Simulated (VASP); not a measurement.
# YMnTe3 (Pm-3m) in VASP: further runs

The runs below take YMnTe3 through single point, with PBE.

Everything below comes from runs of VASP 6.6.1. Logs are shortened: lines on timing, memory, paths and dates and some standing lists are left out, and cuts for length are marked.

### Step 1. The cell of the first run

Symmetry: Pm-3m, No. 221, cubic system. Conventional cell: a = 5.261 Å, b = 5.261 Å, c = 5.261 Å, α = 90.00°, β = 90.00°, γ = 90.00°. Within 4.9 Å of Y (site symmetry m-3m) lie 12 Te at 3.72 Å and 8 Mn at 4.56 Å. Within 3.5 Å of Mn (site symmetry m-3m) lie 6 Te at 2.63 Å. Te (site symmetry 4/mmm) has 2 Mn at 2.63 Å within 3.5 Å.

The cell was generated, and may not be a known phase.

### Step 2. Single point, PBE, collinear spin, ferromagnetic start

INCAR

```
SYSTEM = YMnTe3
PREC = Accurate
ENCUT = 520
EDIFF = 1E-7
ISMEAR = 0
SIGMA = 0.1
LREAL = .FALSE.
LASPH = .TRUE.
NELM = 150
ALGO = Normal
ISIF = 2
LWAVE = .FALSE.
LCHARG = .FALSE.
ISPIN = 2
MAGMOM = 0 3.41 0 0 0
LORBIT = 11
LMAXMIX = 4
GGA = PE
NBANDS = 33
```

KPOINTS

```
regular mesh
0
G
  8 8 8
  0 0 0
```

POSCAR

```
YMnTe3
1.0
    5.2613909718      0.0000000000      0.0000000000
    0.0000000000      5.2613909718      0.0000000000
    0.0000000000      0.0000000000      5.2613909718
Y Mn Te
1 1 3
Direct
    0.0000000000      0.0000000000      0.0000000000
    0.5000000000      0.5000000000      0.5000000000
    0.0000000000      0.5000000000      0.5000000000
    0.5000000000      0.0000000000      0.5000000000
    0.5000000000      0.5000000000      0.0000000000
```

Potentials or basis: VASP PAW PBE potentials, release 64 (Y_sv, Mn_pv, Te).

Launch:

```console
cat potpaw_PBE.64/Y_sv/POTCAR potpaw_PBE.64/Mn_pv/POTCAR potpaw_PBE.64/Te/POTCAR > POTCAR
mpirun -np 1 vasp_std > vasp.out
```

OUTCAR:

```text
SYSTEM = YMnTe3
   PREC = Accurate
   ENCUT = 520
   EDIFF = 1E-7
   ISMEAR = 0
   LREAL = .FALSE.
   LASPH = .TRUE.
   NELM = 150
   ISIF = 2
   ISPIN = 2
   LORBIT = 11
   GGA = PE

 ion  position               nearest neighbor table
   1  0.000  0.000  0.000-   3 3.72   4 3.72   5 3.72   3 3.72   4 3.72   3 3.72   5 3.72   3 3.72
                             4 3.72   5 3.72   4 3.72   5 3.72
   2  0.500  0.500  0.500-   3 2.63   4 2.63   5 2.63   5 2.63   4 2.63   3 2.63
   3  0.000  0.500  0.500-   2 2.63   2 2.63   1 3.72   1 3.72   1 3.72   1 3.72
   4  0.500  0.000  0.500-   2 2.63   2 2.63   1 3.72   1 3.72   1 3.72   1 3.72
   5  0.500  0.500  0.000-   2 2.63   2 2.63   1 3.72   1 3.72   1 3.72   1 3.72

  LATTYP: Found a simple cubic cell.
 ALAT       =     5.2613909718

  Lattice vectors:

 A1 = (   5.2613909718,   0.0000000000,   0.0000000000)
 A2 = (   0.0000000000,   5.2613909718,   0.0000000000)
 A3 = (   0.0000000000,   0.0000000000,   5.2613909718)

Analysis of symmetry for initial positions (statically):
=====================================================================
 Subroutine PRICEL returns:
 Original cell was already a primitive cell.

 Routine SETGRP: Setting up the symmetry group for a
 simple cubic supercell.

 Subroutine GETGRP returns: Found 48 space group operations
 (whereof 48 operations were pure point group operations)
 out of a pool of 48 trial point group operations.

The static configuration has the point symmetry O_h .

Analysis of symmetry for dynamics (positions and initial velocities):
=====================================================================
 Subroutine PRICEL returns:
 Original cell was already a primitive cell.

 Routine SETGRP: Setting up the symmetry group for a
 simple cubic supercell.

 Subroutine GETGRP returns: Found 48 space group operations
 (whereof 48 operations were pure point group operations)
 out of a pool of 48 trial point group operations.

The dynamic configuration has the point symmetry O_h .

Analysis of structural, dynamic, and magnetic symmetry:
=====================================================================
 Subroutine PRICEL returns:
 Original cell was already a primitive cell.

 Routine SETGRP: Setting up the symmetry group for a
 simple cubic supercell.

 Subroutine GETGRP returns: Found 48 space group operations
 (whereof 48 operations were pure point group operations)
 out of a pool of 48 trial point group operations.

The overall configuration has the point symmetry O_h .

 Subroutine INISYM returns: Found 48 space group operations
 (whereof 48 operations are pure point group operations),
 and found     1 'primitive' translations

----------------------------------------------------------------------------------------

                                     Primitive cell

  volume of cell :     145.6471

  direct lattice vectors                    reciprocal lattice vectors
     5.261390972  0.000000000  0.000000000     0.190063807  0.000000000  0.000000000
     0.000000000  5.261390972  0.000000000     0.000000000  0.190063807  0.000000000
     0.000000000  0.000000000  5.261390972     0.000000000  0.000000000  0.190063807

  length of vectors
     5.261390972  5.261390972  5.261390972     0.190063807  0.190063807  0.190063807

  position of ions in fractional coordinates (direct lattice)
     0.000000000  0.000000000  0.000000000
     0.500000000  0.500000000  0.500000000
     0.000000000  0.500000000  0.500000000
     0.500000000  0.000000000  0.500000000
     0.500000000  0.500000000  0.000000000

  ion indices of the primitive-cell ions
   primitive index   ion index
                 1           1
                 2           2
                 3           3
                 4           4
                 5           5

[... 29 lines left out ...]
  0.125000  0.000000  0.000000      6.000000
  0.250000  0.000000  0.000000      6.000000
  0.375000  0.000000  0.000000      6.000000
  0.500000  0.000000  0.000000      3.000000
  0.125000  0.125000  0.000000     12.000000
[... 16 lines left out ...]
  0.375000  0.375000  0.125000     24.000000
  0.500000  0.375000  0.125000     24.000000
 [... further k-points ...]
   k-points           NKPTS =     35   k-points in BZ     NKDIM =     35   number of bands    NBANDS=     33
   number of dos      NEDOS =    301   number of ions     NIONS =      5
   total plane-waves  NPLWV =  64000
   dimension x,y,z NGX =    40 NGY =   40 NGZ =   40
   dimension x,y,z NGXF=    80 NGYF=   80 NGZF=   80
   ions per type =               1   1   3
   NGX,Y,Z   is equivalent  to a cutoff of  12.64, 12.64, 12.64 a.u.
   NGXF,Y,Z  is equivalent  to a cutoff of  25.28, 25.28, 25.28 a.u.
 SYSTEM =  YMnTe3
   PREC   = accura    normal or accurate (medium, high low for compatibility)
   ISTART =      0    job   : 0-new  1-cont  2-samecut
   ICHARG =      2    charge: 1-file 2-atom 10-const
   ISPIN  =      2    spin polarized calculation?
   LNONCOLLINEAR =      F non collinear calculations
   LSORBIT =      F    spin-orbit coupling
   LASPH  =      T    aspherical Exc in radial PAW
   ENCUT  =  520.0 eV  38.22 Ry    6.18 a.u.   9.78  9.78  9.78*2*pi/ulx,y,z
   NELM   =    150;   NELMIN=  2; NELMDL= -5     # of ELM steps
   EDIFF  = 0.1E-06   stopping-criterion for ELM
   LREAL  =      F    real-space projection
   EDIFFG = 0.1E-05   stopping-criterion for IOM
   NSW    =      0    number of steps for IOM
   IBRION =     -1    ionic relax: 0-MD 1-quasi-New 2-CG
   NFREE  =      0    steps in history (QN), initial steepest desc. (CG)
   ISIF   =      2    stress and relaxation
   ISYM   =      2    0-nonsym 1-usesym 2-fastsym
   POTIM  = 0.5000    time-step for ionic-motion
   TEBEG  =    0.0;   TEEND  =   0.0 temperature during run
   PSTRESS=    0.0 pullay stress
   NELECT =      42.0000    total number of electrons
   NUPDOWN=      -1.0000    fix difference up-down
   EMIN   =  10.00;   EMAX   =-10.00  energy-range for DOS
   EFERMI =   0.00;   METHOD = LEGACY
   ISMEAR =     0;   SIGMA  =   0.10  broadening in eV -4-tet -1-fermi 0-gaus
   EFERMI_NEDOS =   21; number of points for ismear=-14 and -15
   IALGO  =     38    algorithm
   IMIX   =      4    mixing-type and parameters
     AMIX     =   0.40;   BMIX     =  1.00
     AMIX_MAG =   1.60;   BMIX_MAG =  1.00
  volume/ion in A,a.u.               =      29.13       196.57
  Fermi-wavevector in a.u.,A,eV,Ry     =   1.081577  2.043884 15.916208  1.169808
  Thomas-Fermi vector in A             =   2.217597
   LORBIT       =     11    0 simple, 1 ext, 2 COOP (PROOUT), +10 PAW based schemes
   GGA     = PE    functional components
   LHFCALC =     F    Hartree Fock is set to
   AEXX    =    0.0000 exact exchange contribution
   IVDW    =     0    specifies the selected vdW correction
   LEPSILON=     F    determine dielectric tensor
   LRPA    =     F    only Hartree local field effects (RPA)
 spin polarized calculation
 Gauss-broadening in eV      SIGMA  =   0.10
  energy-cutoff  :      520.00
  volume of cell :      145.65
 maximum number of plane-waves:      3952
 NGX is ok and might be reduce to    40
   NGX = 19   NGY = 19   NGZ = 19

 number of electron      41.9999984 magnetization       4.0775357

 Free energy of the ion-electron system (eV)
  ---------------------------------------------------
  ext. energy  EPLUGINS =         0.00000000
  ---------------------------------------------------
  free energy    TOTEN  =       -26.13819849 eV

  energy without entropy =      -26.12951064  energy(sigma->0) =      -26.13385456

 E-fermi :   6.1298     XC(G=0):  -9.5803

 val. band max:        6.1251865709   @ k =   0.5000   0.5000   0.0000
 cond. band min:       6.1561815788   @ k =   0.1250   0.1250   0.0000
 fundamental gap:      0.0309950079
 Fermi energy:         6.1298121441

 spin component 1

 k-point     1 :       0.0000    0.0000    0.0000
  band No.  band energies     occupation
      1     -44.2164      1.00000
      2     -44.2164      1.00000
      3     -44.2164      1.00000
      4     -38.7668      1.00000
      5     -18.6351      1.00000
      6     -18.6351      1.00000
[... 853 lines left out ...]
     32      10.8334      0.00000
     33      11.1948      0.00000

 [... further k-points ...]

 spin component 2

 k-point     1 :       0.0000    0.0000    0.0000
  band No.  band energies     occupation
      1     -40.5067      1.00000
      2     -40.5067      1.00000
      3     -40.5067      1.00000
      4     -38.7182      1.00000
      5     -18.5754      1.00000
      6     -18.5754      1.00000
[... 853 lines left out ...]
     32      11.3563      0.00000
     33      11.5178      0.00000

 [... further k-points ...]

------------------------ aborting loop because EDIFF is reached ----------------------------------------

  FORCE on cell =-STRESS in cart. coord.  units (eV):
  Direction    XX          YY          ZZ          XY          YZ          ZX
  --------------------------------------------------------------------------------------
  -------------------------------------------------------------------------------------
  Total       -0.0065059     -0.0065059     -0.0065059     -0.0000000     -0.0000000      0.0000000
  in kB       -0.0715681     -0.0715681     -0.0715681     -0.0000000     -0.0000000      0.0000000
  external PRESSURE =      -0.0715681 kB  Pullay stress =       0.0000000 kB

 VOLUME and BASIS-vectors are now :
 -----------------------------------------------------------------------------
  energy-cutoff  :      520.00
  volume of cell :      145.65
      direct lattice vectors                 reciprocal lattice vectors
     5.261390972  0.000000000  0.000000000     0.190063807  0.000000000  0.000000000
     0.000000000  5.261390972  0.000000000     0.000000000  0.190063807  0.000000000
     0.000000000  0.000000000  5.261390972     0.000000000  0.000000000  0.190063807

 POSITION                                       TOTAL-FORCE (eV/Angst)
 -----------------------------------------------------------------------------------
      0.00000      0.00000      0.00000         0.000000      0.000000      0.000000
      2.63070      2.63070      2.63070         0.000000      0.000000      0.000000
      0.00000      2.63070      2.63070         0.000000      0.000000      0.000000
      2.63070      0.00000      2.63070         0.000000      0.000000      0.000000
      2.63070      2.63070      0.00000         0.000000      0.000000      0.000000
 -----------------------------------------------------------------------------------
    total drift:                               -0.000000      0.000000     -0.000000

  FREE ENERGIE OF THE ION-ELECTRON SYSTEM (eV)
  ---------------------------------------------------
  free  energy   TOTEN  =       -26.1381984926 eV

  energy  without entropy=      -26.1295106356  energy(sigma->0) =      -26.13385456

 total charge

# of ion       s       p       d       f       tot
--------------------------------------------------
    1        2.124   6.054   0.704   0.014   8.895
    2        0.290   6.252   5.068   0.000  11.610
    3        1.382   2.001   0.035   0.000   3.418
    4        1.382   2.001   0.035   0.000   3.418
    5        1.382   2.001   0.035   0.000   3.418
--------------------------------------------------
tot          6.561  18.308   5.876   0.014  30.758

 magnetization (x)

# of ion       s       p       d       f       tot
--------------------------------------------------
    1        0.016   0.019   0.073   0.001   0.109
    2        0.055   0.037   3.442   0.000   3.534
    3        0.008  -0.005   0.008   0.000   0.011
    4        0.008  -0.005   0.008   0.000   0.011
    5        0.008  -0.005   0.008   0.000   0.011
--------------------------------------------------
tot          0.094   0.039   3.540   0.001   3.674
```

Run time: 4.9 min. Hardware: 1 thread of Intel Xeon Platinum 8488C (Sapphire Rapids), shared host; peak memory 0.48 GiB.

Results:

```yaml
Free_energy: -26.1382 eV
Pressure: 0.0 GPa
Net_moment: 4.08 μB per cell
Site_moments: Y +0.11; Mn +3.53; Te +0.01 μB
Valence_electrons_inside_the_program's_atomic_spheres: Y 8.89; Mn 11.61; Te 3.42
```

Caveat: spin-orbit coupling is left out, which moves the levels of the heavy elements; a cell with one magnetic atom can't hold antiferromagnetic order, which such compounds often take; semilocal functionals often make such compounds metallic where correlation or magnetic order opens a gap, which also shifts bond lengths.

### Step 3. Single point, PBE, collinear spin, ferromagnetic start

This run uses another cell than the first one, of 27.63 Å³/atom.

INCAR

```
  PREC = Accurate
  ENCUT = 520
  EDIFF = 1E-6
  ISMEAR = 0
  SIGMA = 0.1
  LREAL = F
  LASPH = T
  NELM = 150
  ALGO = Normal
  ISIF = 2
  LWAVE = F
  LCHARG = F
  ISPIN = 2
  MAGMOM = 0 4 0 0 0
  LORBIT = 11
  LMAXMIX = 4
  GGA = PE
  NBANDS = 33
```

KPOINTS

```
Automatic mesh
0
Gamma
  4 4 4
```

POSCAR, as its differences from that of step 2:

```diff
@@ -2,5 +2,5 @@
 1.0
-    5.2613909718      0.0000000000      0.0000000000
-    0.0000000000      5.2613909718      0.0000000000
-    0.0000000000      0.0000000000      5.2613909718
+    5.1693429800      0.0000000000      0.0000000000
+    0.0000000000      5.1693429800      0.0000000000
+    0.0000000000      0.0000000000      5.1693429800
 Y Mn Te
```

Potentials or basis: VASP PAW PBE potentials, release 64 (Y_sv, Mn_pv, Te).

Launch:

```console
cat potpaw_PBE.64/Y_sv/POTCAR potpaw_PBE.64/Mn_pv/POTCAR potpaw_PBE.64/Te/POTCAR > POTCAR
mpirun -np 1 vasp_std > vasp.out
```

Wall time 87 s (1 thread of Intel Xeon Platinum 8488C (Sapphire Rapids), shared host); peak memory 0.33 GiB.

It converged, with:

* Free energy: -26.1411 eV
* Pressure: 1.8 GPa
* Net moment: 3.37 μB per cell
* Site moments: Y +0.04; Mn +3.14; Te -0.01 μB
* Valence electrons inside the program's atomic spheres: Y 8.95; Mn 11.71; Te 3.44

Levels at points of the mesh, in eV from the Fermi level:
Spin up:
| k point | band 20 | band 21 | band 22 | band 23 | band 24 | band 25 | band 26 | band 27 |
| --- | --- | --- | --- | --- | --- | --- | --- | --- |
| (0.00, 0.00, 0.00) | -1.59 | -1.59 | -0.79 | -0.50 | -0.50 | -0.50 | 0.21 | 0.21 |
| (0.50, 0.00, 0.00) | -1.44 | -1.44 | -1.20 | -1.20 | -0.99 | 0.51 | 0.88 | 2.28 |
| (0.50, 0.50, 0.00) | -1.75 | -1.75 | -1.72 | -0.26 | 0.64 | 1.08 | 2.23 | 2.46 |
| (0.50, 0.50, 0.50) | -0.57 | 0.39 | 0.39 | 0.39 | 1.00 | 1.00 | 1.00 | 1.17 |
Spin down:
```tsv
k point	band 15	band 16	band 17	band 18	band 19	band 20	band 21	band 22	band 23	band 24
(0.00, 0.00, 0.00)	-1.53	-1.53	-0.72	-0.72	-0.72	-0.49	-0.44	-0.44	-0.44	-0.26
(0.50, 0.00, 0.00)	-3.20	-3.20	-2.96	-1.14	-1.14	-0.50	0.26	0.57	0.65	0.81
(0.50, 0.50, 0.00)	-3.44	-3.23	-2.70	-2.70	-0.20	0.26	0.33	0.51	0.51	0.75
(0.50, 0.50, 0.50)	-3.21	-3.21	-0.49	0.46	0.46	0.46	0.59	0.59	0.59	1.05
```

Caveat: spin-orbit coupling is left out, which moves the levels of the heavy elements; a cell with one magnetic atom can't hold antiferromagnetic order, which such compounds often take; semilocal functionals often make such compounds metallic where correlation or magnetic order opens a gap, which also shifts bond lengths.
